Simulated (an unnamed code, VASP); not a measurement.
**PtSO: VASP beside the unnamed code**

```xyz
3
Lattice="3.3772 0.0000 0.0000 -1.6886 2.9247 0.0000 0.0000 0.0000 4.8833" Properties=species:S:1:pos:R:3 pbc="T T T"
Pt    0.0000    1.9498   -0.0684
S     1.6886    0.9749    1.1300
O     0.0000    0.0000    3.8216
```

Alike in both runs: functional PBE; k mesh 9 × 9 × 6; no spin polarisation.

The unnamed code relaxed the structure, and its values are those at the end. VASP's run is a single point on that final structure, the one shown.

```csv
,VASP,unnamed code
version,VASP 6.6.1,unnamed code
potentials or method,"VASP PAW PBE potentials, release 64 (Pt, S, O)","scalar-relativistic, plane waves, PAW"
plane-wave cutoff (eV),520,420
occupations,"gaussian, width 0.01 eV",fixed
valence electrons in the cell,22,30
```

```csv
,VASP,unnamed code,unnamed code less VASP
gap on the k mesh at the Fermi level (eV),0.93,0.94,+0.012
least direct gap on the mesh (eV),1.50,1.51,+0.014
pressure (GPa),-0.3,0.0,+0.26
rms of the force components (eV/Å),0.015,0.000,-0.0149
```

The two sets of potentials don't hold the same shells in valence.

Caveats: spin-orbit coupling is left out, which moves the levels of the heavy elements; an odd mesh through Γ misses points on the zone boundary, where band edges often lie.
